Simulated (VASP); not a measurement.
# Pt3Rh: relaxation of cell and atoms with PBEsol

The system is Pt3Rh.

```
Rh Pt
1.0
     3.88458    0.00000    0.00000
     0.00000    3.88458    0.00000
     0.00000    0.00000    3.88458
Rh Pt
1 3
Cartesian
  0.0000 0.0000 0.0000
  0.0000 1.9423 1.9423
  1.9423 0.0000 1.9423
  1.9423 1.9423 0.0000
```

```yaml
Program: VASP 6.6.1
Task: relaxation of cell and atoms
Functional: PBEsol
Potentials_or_basis: VASP PAW PBE potentials, release 64 (Rh_pv, Pt)
Cutoff: 500 eV
k_mesh: 6 × 6 × 6
Occupations: fermi-dirac, width 0.05 eV
Spin: no spin polarisation
Dipole_correction: no
Further_INCAR_settings: ALGO = Normal; EDIFF = 1e-07; IBRION = 2; EDIFFG = -0.02; NSW = 60; ISIF = 3
```

The relaxed volume is 14.64 Å³/atom and the relaxed cell is a = 3.883 Å, b = 3.883 Å, c = 3.883 Å, α = 90.00°, β = 90.00°, γ = 90.00°. The space group after relaxing (to 0.05 Å) is Pm-3m (No. 221). The energy gained by relaxing is 0.0 meV/atom and the ionic steps are 3. The pressure after relaxing is 0.0 GPa.

Final structure:
```cif
data_structure
_symmetry_space_group_name_H-M 'P 1'
_symmetry_Int_Tables_number 1
_cell_length_a 3.8833
_cell_length_b 3.8833
_cell_length_c 3.8833
_cell_angle_alpha 90.000
_cell_angle_beta 90.000
_cell_angle_gamma 90.000
_cell_volume 58.56
loop_
_atom_site_label
_atom_site_type_symbol
_atom_site_fract_x
_atom_site_fract_y
_atom_site_fract_z
_atom_site_occupancy
Rh1 Rh 0.00000 0.00000 0.00000 1
Pt1 Pt 0.00000 0.50000 0.50000 1
Pt2 Pt 0.50000 0.00000 0.50000 1
Pt3 Pt 0.50000 0.50000 0.00000 1
```

Levels at points of the mesh, in eV from the Fermi level:
| k point | band 19 | band 20 | band 21 | band 22 | band 23 | band 24 | band 25 | band 26 | band 27 |
| --- | --- | --- | --- | --- | --- | --- | --- | --- | --- |
| (0.00, 0.00, 0.00) | 0.47 | 0.47 | 0.47 | 0.69 | 0.69 | 0.69 | 1.96 | 1.96 | 1.96 |
| (0.50, 0.00, 0.00) | -1.80 | -1.80 | -1.44 | -0.94 | -0.56 | 0.48 | 0.69 | 7.35 | 8.23 |
| (0.50, 0.50, 0.00) | -1.88 | -1.83 | -1.82 | -1.42 | -1.42 | 1.94 | 1.96 | 1.96 | 2.53 |
| (0.50, 0.50, 0.50) | -0.27 | 0.01 | 0.01 | 0.01 | 0.21 | 0.21 | 0.21 | 0.25 | 0.25 |

Run time: 95 s on 1 thread of Intel Xeon 8259CL, with other jobs on the host, peak memory 0.18 GiB.

Caveat: the PAW data sets were made with another functional, which shifts forces and pressure a little; spin-orbit coupling is left out, which moves the levels of the heavy elements.
